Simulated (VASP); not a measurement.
OSZICAR of a VASP run on SnSe2:

**OSZICAR**
```
       N       E                     dE             d eps       ncg     rms          rms(c)
DAV:   1     0.176869574665E+03    0.17687E+03   -0.10017E+04   750   0.104E+03
DAV:   2     0.120887285547E+02   -0.16478E+03   -0.16154E+03   901   0.243E+02
DAV:   3    -0.491546327544E+01   -0.17004E+02   -0.16961E+02   816   0.942E+01
DAV:   4    -0.529798193241E+01   -0.38252E+00   -0.38235E+00   908   0.170E+01
DAV:   5    -0.530751048140E+01   -0.95285E-02   -0.95282E-02  1035   0.253E+00    0.448E+00
DAV:   6    -0.499516159929E+01    0.31235E+00   -0.83163E-01   962   0.881E+00    0.291E+00
DAV:   7    -0.498230422660E+01    0.12857E-01   -0.23034E-01   899   0.290E+00    0.709E-01
DAV:   8    -0.498131103486E+01    0.99319E-03   -0.18134E-02   828   0.145E+00    0.283E-01
DAV:   9    -0.498207578060E+01   -0.76475E-03   -0.20338E-03   739   0.361E-01    0.669E-02
DAV:  10    -0.498213818389E+01   -0.62403E-04   -0.12206E-04  1001   0.120E-01    0.287E-02
DAV:  11    -0.498230468409E+01   -0.16650E-03   -0.48078E-05   845   0.527E-02    0.501E-03
DAV:  12    -0.498234505087E+01   -0.40367E-04   -0.28502E-06   787   0.176E-02    0.506E-03
DAV:  13    -0.498239797935E+01   -0.52928E-04   -0.16845E-05   511   0.312E-02    0.176E-03
DAV:  14    -0.498238809387E+01    0.98855E-05   -0.73767E-06   589   0.191E-02
   1 F= -.49823881E+01 E0= -.49823881E+01  d E =-.498239E+01
       N       E                     dE             d eps       ncg     rms          rms(c)
DAV:   1    -0.507372778816E+01   -0.91330E-01   -0.25446E+00   745   0.116E+01    0.116E+00
DAV:   2    -0.503600869355E+01    0.37719E-01   -0.15815E-01   866   0.348E+00    0.716E-01
DAV:   3    -0.501947928418E+01    0.16529E-01   -0.33399E-02   879   0.139E+00    0.189E-01
DAV:   4    -0.501822656100E+01    0.12527E-02   -0.47443E-03   854   0.658E-01    0.986E-02
DAV:   5    -0.501782832261E+01    0.39824E-03   -0.55743E-04   878   0.183E-01    0.333E-02
DAV:   6    -0.501764542203E+01    0.18290E-03   -0.13276E-04   901   0.590E-02    0.199E-02
DAV:   7    -0.501766849208E+01   -0.23070E-04   -0.10317E-04   820   0.489E-02    0.116E-02
DAV:   8    -0.501787113301E+01   -0.20264E-03   -0.64781E-05   555   0.425E-02    0.710E-03
DAV:   9    -0.501804070474E+01   -0.16957E-03   -0.14925E-05   647   0.246E-02    0.489E-03
DAV:  10    -0.501834953928E+01   -0.30883E-03   -0.90745E-05   660   0.618E-02    0.428E-03
DAV:  11    -0.501829430535E+01    0.55234E-04   -0.11616E-04   664   0.840E-02    0.234E-03
DAV:  12    -0.501829286927E+01    0.14361E-05   -0.15049E-04   647   0.943E-02    0.666E-04
DAV:  13    -0.501826947615E+01    0.23393E-04   -0.53919E-04   841   0.672E-02    0.970E-04
DAV:  14    -0.501817902491E+01    0.90451E-04   -0.72329E-04   602   0.979E-02    0.583E-04
DAV:  15    -0.501815680248E+01    0.22222E-04   -0.49615E-05   639   0.225E-02    0.427E-04
DAV:  16    -0.501802621283E+01    0.13059E-03   -0.65030E-05   793   0.372E-02    0.572E-04
DAV:  17    -0.501806361701E+01   -0.37404E-04   -0.62687E-05   674   0.381E-02    0.276E-04
DAV:  18    -0.501805057141E+01    0.13046E-04   -0.12491E-04   503   0.520E-02    0.185E-04
DAV:  19    -0.501801439536E+01    0.36176E-04   -0.56070E-05   542   0.402E-02    0.191E-04
DAV:  20    -0.501800004030E+01    0.14355E-04   -0.12088E-04   496   0.552E-02    0.223E-04
DAV:  21    -0.501799027448E+01    0.97658E-05   -0.12522E-05   496   0.227E-02
   2 F= -.50179903E+01 E0= -.50179903E+01  d E =-.356022E-01
       N       E                     dE             d eps       ncg     rms          rms(c)
DAV:   1    -0.517709973529E+01   -0.15910E+00   -0.17033E+00   655   0.467E+00    0.100E+00
DAV:   2    -0.506053669136E+01    0.11656E+00   -0.25938E+01   922   0.312E+00    0.545E-01
DAV:   3    -0.504313262194E+01    0.17404E-01   -0.14604E-02   766   0.703E-01    0.321E-01
DAV:   4    -0.503064471241E+01    0.12488E-01   -0.21222E-02   772   0.726E-01    0.128E-01
DAV:   5    -0.502684496435E+01    0.37997E-02   -0.37825E-03   847   0.336E-01    0.773E-02
DAV:   6    -0.502460563046E+01    0.22393E-02   -0.87708E-04   898   0.173E-01    0.446E-02
DAV:   7    -0.502358251246E+01    0.10231E-02   -0.19044E-04   896   0.558E-02    0.369E-02
DAV:   8    -0.502257707774E+01    0.10054E-02   -0.24340E-04   800   0.597E-02    0.304E-02
DAV:   9    -0.502124896158E+01    0.13281E-02   -0.82843E-04   652   0.106E-01    0.167E-02
DAV:  10    -0.502120907602E+01    0.39886E-04   -0.65517E-04   648   0.139E-01    0.124E-02
DAV:  11    -0.502123659259E+01   -0.27517E-04   -0.79669E-04   559   0.195E-01    0.233E-02
DAV:  12    -0.502107875962E+01    0.15783E-03   -0.64524E-05   510   0.588E-02    0.729E-03
DAV:  13    -0.502105329351E+01    0.25466E-04   -0.30202E-05   490   0.365E-02    0.240E-03
DAV:  14    -0.502112225194E+01   -0.68958E-04   -0.16680E-04   751   0.784E-02    0.661E-03
DAV:  15    -0.502099434371E+01    0.12791E-03   -0.62823E-05   645   0.685E-02    0.449E-03
DAV:  16    -0.502091973157E+01    0.74612E-04   -0.47784E-05   639   0.519E-02    0.524E-04
DAV:  17    -0.502111794577E+01   -0.19821E-03   -0.86845E-05   779   0.535E-02    0.161E-03
DAV:  18    -0.502109392322E+01    0.24023E-04   -0.67754E-05   665   0.424E-02    0.125E-03
DAV:  19    -0.502105250681E+01    0.41416E-04   -0.58914E-05   494   0.483E-02    0.875E-04
DAV:  20    -0.502133216377E+01   -0.27966E-03   -0.21585E-04   615   0.487E-02    0.755E-03
DAV:  21    -0.502113754388E+01    0.19462E-03   -0.17424E-02   498   0.683E-02    0.208E-04
DAV:  22    -0.624674150700E+01   -0.12256E+01   -0.11996E+01   511   0.446E-02    0.319E+00
DAV:  23    -0.503117826541E+01    0.12156E+01   -0.10843E+02   791   0.601E+00    0.798E-02
DAV:  24    -0.502857573695E+01    0.26025E-02   -0.35633E-04   938   0.107E-01    0.716E-02
DAV:  25    -0.502760460554E+01    0.97113E-03   -0.55422E-05   670   0.307E-02    0.660E-02
DAV:  26    -0.502653521822E+01    0.10694E-02   -0.44845E-05   704   0.258E-02    0.617E-02
DAV:  27    -0.502612025613E+01    0.41496E-03   -0.79560E-06   675   0.117E-02    0.599E-02
DAV:  28    -0.502599260336E+01    0.12765E-03   -0.84948E-07   684   0.548E-03    0.594E-02
DAV:  29    -0.502544647269E+01    0.54613E-03   -0.13854E-05   728   0.149E-02    0.571E-02
DAV:  30    -0.502443378154E+01    0.10127E-02   -0.14437E-04   649   0.745E-02    0.526E-02
DAV:  31    -0.502438476202E+01    0.49020E-04   -0.11318E-04   525   0.790E-02    0.523E-02
DAV:  32    -0.502414958506E+01    0.23518E-03   -0.54753E-06   671   0.108E-02    0.511E-02
DAV:  33    -0.502275609584E+01    0.13935E-02   -0.17704E-04   575   0.528E-02    0.430E-02
DAV:  34    -0.502156648778E+01    0.11896E-02   -0.30669E-04   663   0.708E-02    0.325E-02
DAV:  35    -0.502111253875E+01    0.45395E-03   -0.18070E-04   817   0.521E-02    0.239E-02
DAV:  36    -0.502104910172E+01    0.63437E-04   -0.18825E-04   748   0.524E-02    0.153E-02
DAV:  37    -0.502125769788E+01   -0.20860E-03   -0.37233E-04   645   0.113E-01    0.102E-02
DAV:  38    -0.502139960476E+01   -0.14191E-03   -0.47945E-04   644   0.147E-01    0.818E-03
DAV:  39    -0.502155739635E+01   -0.15779E-03   -0.44022E-05   491   0.408E-02    0.613E-03
DAV:  40    -0.502169301465E+01   -0.13562E-03   -0.32644E-05   494   0.424E-02    0.400E-03
DAV:  41    -0.502173536396E+01   -0.42349E-04   -0.16948E-05   492   0.249E-02    0.243E-03
DAV:  42    -0.502164992799E+01    0.85436E-04   -0.66043E-05   738   0.578E-02    0.123E-03
DAV:  43    -0.502158352817E+01    0.66400E-04   -0.54495E-05   644   0.580E-02    0.105E-03
DAV:  44    -0.502164092768E+01   -0.57400E-04   -0.50028E-05   572   0.559E-02    0.110E-03
DAV:  45    -0.502163419613E+01    0.67315E-05   -0.58898E-05   492   0.562E-02
   3 F= -.50216342E+01 E0= -.50216342E+01  d E =-.392461E-01
```

Q: Which electronic solver shows in the log?

A: It is blocked Davidson (ALGO = Normal, or the opening steps of other solvers). The INCAR had ALGO = Normal.

Q: Can the final energy be trusted as converged?

A: The calculation finished and met its thresholds. It stopped with EDIFF = 1E-5, NELM = 100, NSW = 50 and EDIFFG = -0.03 after 3 ionic steps (optB88-vdW, plane waves, VASP's PBE PAW potentials (set 64)).

The cell is a sheet with vacuum, built from SnSe2 (1T layered).
